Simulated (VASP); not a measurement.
Here is a VASP 6.6.1 calculation.

The input INCAR:

```
SYSTEM = Al6HC
  ALGO = Normal
  EDIFF = 1E-6
  ENCUT = 520
  GGA = PE
  ISIF = 2
  ISMEAR = -1
  IVDW = 12
  LASPH = .True.
  LCHARG = .True.
  LELF = .True.
  LREAL = Auto
  LVHAR = .True.
  LWAVE = .False.
  NBANDS = 37
  NELM = 80
  PREC = Accurate
  SIGMA = 0.15
```

KPOINTS

```
k-points
0
Gamma
  2 2 1
  0 0 0
```

The input POSCAR:

```
Al6HC
1.0
    5.7275650000      0.0000000000      0.0000000000
    2.8637820000      4.9602170000      0.0000000000
    0.0000000000      0.0000000000     19.6765370000
Al C H
12 2 2
Direct
    0.1666684945      0.1666660955      0.0508219510
    0.6666715499      0.1666660955      0.0508219510
    0.1666709227      0.6666643818      0.0508219510
    0.6666739781      0.6666643818      0.0508219510
   -0.1642943371      0.3353280713      0.1701264811
    0.3380170329      0.3326668974      0.1765656223
   -0.1676591615      0.8324232589      0.1689321652
    0.3400290399      0.8279476483      0.1705178101
   -0.0112327825      0.0027014947      0.2816450883
    0.5323566919     -0.0362484141      0.2860920090
   -0.0513381604      0.5466696316      0.2837897746
    0.5113603268      0.5031634705      0.2855278853
    0.2838461621      0.1773712723      0.3619031133
    0.1903318642      0.4286506014      0.3782118774
    0.3578217173      0.0358452060      0.4067433207
    0.1684511061      0.4270176083      0.4334299272
```

Potentials or basis: VASP PAW PBE potentials, release 64 (Al, C, H).

Command:

```bash
$ cat potpaw_PBE.64/Al/POTCAR potpaw_PBE.64/C/POTCAR potpaw_PBE.64/H/POTCAR > POTCAR
$ mpirun -np 1 vasp_std > vasp.out
```

Q: Predict the largest force.

A: 4.797 eV/Å.

Q: What does it give for the band gap on the k mesh?

A: None (metal or under the smearing width).

Q: Predict the dispersion energy per atom.

A: -0.197 eV.

Forces in eV/Å, atoms in the order of the input:
```
Al  -0.055 -0.137  0.151
Al   0.097 -0.059  0.157
Al   0.079  0.149  0.149
Al   0.009  0.039  0.122
Al   0.096 -0.153 -0.163
Al   0.015 -0.070  0.004
Al   0.094  0.189 -0.331
Al  -0.059  0.119  0.053
Al   0.229  0.191 -0.044
Al  -0.884  1.393 -0.269
Al   1.429 -1.330  1.055
Al  -0.561 -0.155  0.190
C    0.375 -4.744 -0.602
C   -0.645  3.090 -0.233
H   -0.518 -0.221 -0.582
H    0.297  1.700  0.343
```

Caveat: the k mesh is coarse (spacing up to 0.63 Å⁻¹), so the values aren't converged.

The PBE+D3(BJ) single point behind this (16 atoms in its input) took 3.9 min (wall time) on one MPI rank of Intel Xeon Platinum 8259CL (Skylake/Cascade Lake). The host was shared with other jobs, which can slow a run.
